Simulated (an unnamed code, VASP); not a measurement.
# Cross-check of ZrN between VASP and the unnamed code, part 2 of 2

One calculation is typed for both programs; each brings its own data sets. How far apart do they land? The structure shown is the end of the unnamed-code relaxation below.

VASP 6.6.1 and the unnamed code.

So far. Step 3 (VASP: single point, PBEsol, pair 1): The run ends at a pressure of -3.70 GPa.

## (6) VASP: single point, PBEsol, pair 2

Level of this step: PBEsol; plane waves and PAW (Zr_sv, N) (VASP).

The same cell, functional, mesh and smearing now go to VASP, with its own data sets.

INCAR reads:

```
SYSTEM = ZrN
PREC = Accurate
ENCUT = 600
EDIFF = 1E-06
NELM = 120
ISMEAR = -1
SIGMA = 0.05
LREAL = .FALSE.
ALGO = Normal
GGA = PS
NBANDS = 23
LASPH = .TRUE.
LORBIT = 11
LWAVE = .FALSE.
LCHARG = .FALSE.
ISIF = 2
GGA_COMPAT = .FALSE.
KPAR = 2
```

POSCAR reads:

```
ZrN
1.0
    3.2836064400      0.0000000000      0.0000000000
    0.0000000000      3.2836064400      0.0000000000
    0.0000000000      0.0000000000      4.5168215510
Zr N
2 2
Direct
    0.0000000000      0.0000000000      0.0000000000
    0.5000000000      0.5000000000      0.5000000000
    0.0000000000      0.0000000000      0.5000000000
    0.5000000000      0.5000000000      0.0000000000
```

KPOINTS reads:

```
Automatic mesh
0
Gamma
13 13 10
0 0 0
```

PAW data sets: Zr_sv and N (PBE family, release 64).

The run is started by

```
> mpirun -np 2 vasp_std
```

Numbers of over 12 decimals in the logs are rounded to 6 here.

What it wrote:

```text
[banner, memory and clock lines left out]
running    2 mpi-ranks, on    1 nodes
[...]
[... a notice as in an earlier step ...]

 LDA part: xc-table for (Slater+PW92), standard interpolation
 POSCAR, INCAR and KPOINTS ok, starting setup
[...]
entering main loop
       N       E                     dE             d eps       ncg     rms          rms(c)
DAV:   1     0.324750776613E+03    0.32475E+03   -0.20759E+04  7728   0.170E+03
DAV:   2    -0.251540837481E+02   -0.34990E+03   -0.33634E+03  9115   0.446E+02
DAV:   3    -0.485187996128E+02   -0.23365E+02   -0.23121E+02 12996   0.105E+02
DAV:   4    -0.494764708352E+02   -0.95767E+00   -0.95639E+00 10435   0.175E+01
[...]
DAV:  11    -0.430469963977E+02   -0.25984E-04   -0.36002E-04 11620   0.161E-01    0.257E-02
DAV:  12    -0.430469888525E+02    0.75452E-05   -0.95902E-06 10214   0.264E-02    0.518E-03
DAV:  13    -0.430469891393E+02   -0.28685E-06   -0.14495E-06  7547   0.931E-03
   1 F= -.43046989E+02 E0= -.43041786E+02  d E =-.104060E-01
```

From OUTCAR (step 6):

```text
  Total       -3.3934747     -3.3934747      0.0645832      0.0000000      0.0000000      0.0000000
  in kB     -111.6400601   -111.6400601      2.1246863      0.0000000      0.0000000      0.0000000
  external PRESSURE =     -73.7184780 kB  Pullay stress =       0.0000000 kB

 POSITION                                       TOTAL-FORCE (eV/Angst)
 -----------------------------------------------------------------------------------
      0.00000      0.00000      0.00000        -0.000000     -0.000000      0.000000
      1.64180      1.64180      2.25841         0.000000      0.000000     -0.000000
      0.00000      0.00000      2.25841        -0.000000     -0.000000      0.000000
      1.64180      1.64180      0.00000        -0.000000     -0.000000      0.000000
 -----------------------------------------------------------------------------------
    total drift:                                0.000000      0.000000      0.000000

  FREE ENERGIE OF THE ION-ELECTRON SYSTEM (eV)
  ---------------------------------------------------
  free  energy   TOTEN  =       -43.0469891393 eV

  energy  without entropy=      -43.0365831336  energy(sigma->0) =      -43.04178614

[... 1 part as in an earlier step ...]

[... 2 further parts left out ...]
[key lines of the parts left out:]
E-fermi :  11.6930
```

The run ends at a pressure of -7.37 GPa.

## (7) Comparison

The two programs side by side:

```tsv
quantity	unnamed code	VASP	difference
pressure (GPa)	-7.53	-7.37	-0.16
```

## (8) the unnamed code: relaxation, PBEsol

This run makes the geometry at which the two programs are then compared. The cell compared in this pair holds 45.67 Å³, against 48.70 Å³ for the pair before.

The structure compared here is the end of the unnamed-code relaxation.

input.yaml reads:

```yaml
crystal:
  lattice:
    - [3.15483756, 0.0, 0.0]
    - [0.0, 3.15483756, 0.0]
    - [0.0, 0.0, 4.607299004]
  atoms:
    - { symbol: Zr, position: [0.0, 0.0, 0.0] }
    - { symbol: Zr, position: [0.5, 0.5, 0.5] }
    - { symbol: "N", position: [0.0, 0.0, 0.5] }
    - { symbol: "N", position: [0.5, 0.5, 0.0] }
kpoints:
  mp_grid: { grid: [14, 14, 10] }
scf:
  occupations: { method: fermi_dirac, width: 0.05 }
hamiltonian:
  xc: pbesol
  pseudopotentials: { kind: paw, paw: { folder: soft_1 }, xc_functional: pbe }
basis:
  ecutwfc: 600
output:
  forces: true
  stress: true
relax:
  f_tol: 0.005
  max_steps: 70
  cell: { stress_tol: 0.02, p_target: 0, fix: [a, b, alpha, beta, gamma] }
```

The run is started by

```
> dft run input.yaml --threads 4 --pin off --max-ram 10240MiB --backend cpu --events-out ev --progress --plain --runs-dir out
```

What it wrote:

```text
[...]
Crystal: 4 atoms, lattice volume = 45.856 Å³
Basis set: ecut = 600 eV, 1507 PW (Γ), exchange–correlation on 54×54×80 points (8 copies of the dense FFT grid, shifted against one another)
Bands: 21, of which v1, the nominal top of the filled ones, is band 17 counted from 1 (16 counted from 0)
Symmetry: 32 space group operations
[...]
k-points: 216 of 1960
[...]
0.000000       0.000000      -0.008564
  P = ⅓ Tr σ = 9.9167 GPa (99.167 kbar)
--- Relaxed structure (3 steps of the walk, 3 accepted, 1 SCFs on fresh bases) ---
[...]
cell:  # Å, volume = 45.6711 Å³
    - [3.15483756, 0, 0.0]
    - [0, 3.15483756, 0.0]
    - [0.0, 0.0, 4.588679]
  atoms:
    - { symbol: Zr, position: [0, 0, 0.0] }
    - { symbol: Zr, position: [0.5, 0.5, 0.500000] }
    - { symbol: N, position: [0, 0, 0.500000] }
    - { symbol: N, position: [0.5, 0.5, 0.0] }
[key lines of the parts left out:]
SCF converged after 5 iterations
Free energy (F): -9021.914267 eV
Fermi energy:    18.521282 eV
```

The job ended after 13 s (4 threads of Intel Xeon Platinum 8223CL at 3.00GHz (Skylake/Cascade Lake), shared host; peak memory 0.66 GiB).

## (9) VASP: single point, PBEsol, pair 3

The same cell, functional, mesh and smearing now go to VASP, with its own data sets.

INCAR is that of step 6.

POSCAR reads:

```
ZrN
1.0
    3.1548375600      0.0000000000      0.0000000000
    0.0000000000      3.1548375600      0.0000000000
    0.0000000000      0.0000000000      4.5886792869
Zr N
2 2
Direct
    0.0000000000      0.0000000000      0.0000000000
    0.5000000000      0.5000000000      0.5000000000
    0.0000000000      0.0000000000      0.5000000000
    0.5000000000      0.5000000000      0.0000000000
```

KPOINTS reads:

```
Automatic mesh
0
Gamma
14 14 10
0 0 0
```

The run is started by

```
> mpirun -np 2 vasp_std
```

What it wrote:

```text
[... set-up lines as in an earlier step ...]
 entering main loop
       N       E                     dE             d eps       ncg     rms          rms(c)
DAV:   1     0.330044947014E+03    0.33004E+03   -0.20984E+04  9936   0.171E+03
DAV:   2    -0.250113280576E+02   -0.35506E+03   -0.34030E+03 11615   0.451E+02
DAV:   3    -0.484280917328E+02   -0.23417E+02   -0.23184E+02 16750   0.107E+02
DAV:   4    -0.494217801407E+02   -0.99369E+00   -0.99238E+00 13265   0.176E+01
[...]
DAV:  11    -0.430200713969E+02   -0.20279E-04   -0.39266E-04 14843   0.172E-01    0.252E-02
DAV:  12    -0.430200618334E+02    0.95636E-05   -0.12101E-05 13015   0.298E-02    0.635E-03
DAV:  13    -0.430200621648E+02   -0.33144E-06   -0.22198E-06 10188   0.115E-02
   1 F= -.43020062E+02 E0= -.43013879E+02  d E =-.123667E-01
```

From OUTCAR (step 9):

```text
  Total        4.3262114      4.3262114      0.0467921      0.0000000     -0.0000000      0.0000000
  in kB      151.7667411    151.7667411      1.6415036      0.0000000     -0.0000000      0.0000000
  external PRESSURE =     101.7249953 kB  Pullay stress =       0.0000000 kB

 POSITION                                       TOTAL-FORCE (eV/Angst)
 -----------------------------------------------------------------------------------
      0.00000      0.00000      0.00000        -0.000000     -0.000000      0.000000
      1.57742      1.57742      2.29434         0.000000      0.000000     -0.000000
      0.00000      0.00000      2.29434        -0.000000     -0.000000      0.000000
      1.57742      1.57742      0.00000        -0.000000     -0.000000      0.000000
 -----------------------------------------------------------------------------------
    total drift:                                0.000000      0.000000      0.000000

  FREE ENERGIE OF THE ION-ELECTRON SYSTEM (eV)
  ---------------------------------------------------
  free  energy   TOTEN  =       -43.0200621648 eV

  energy  without entropy=      -43.0076954646  energy(sigma->0) =      -43.01387881

[... 3 further parts left out ...]
[key lines of the parts left out:]
E-fermi :  12.5286
```

The run ends at a pressure of 10.17 GPa.

## (10) Differences

Compared:

```tsv
quantity	unnamed code	VASP	difference
pressure (GPa)	9.92	10.17	-0.26
```

## (11) Outcome

```json
{
 "difference in pressure (single point, PBEsol, pair 1)": "-0.17 GPa",
 "difference in pressure (single point, PBEsol, pair 2)": "-0.16 GPa",
 "difference in pressure (single point, PBEsol, pair 3)": "-0.26 GPa"
}
```

**Reading.** The difference in pressure is -0.26 GPa (single point, PBEsol, pair 3), within the 1 GPa picked in this series as the mark of a large difference. 2 further pairs of this series are not shown here. Such differences can come from data sets, numerical settings and the points named under the comparisons, not from the functional's error against experiment.

[Lines on the potential files, build, host, timing and source positions are cut from VASP's logs without a mark.]

[Logs are printed without paths, hosts, clocks, repeated set-up lines and the standing remarks that a program may print on its own settings, such as how far it seeks lower states.]

[Hosts, paths, dates, database ids (printed as entryN), source tags and the programs' standing remarks are cut or masked in the printed files.]

[VASP runs that did not converge can be left out without a line of their own.]
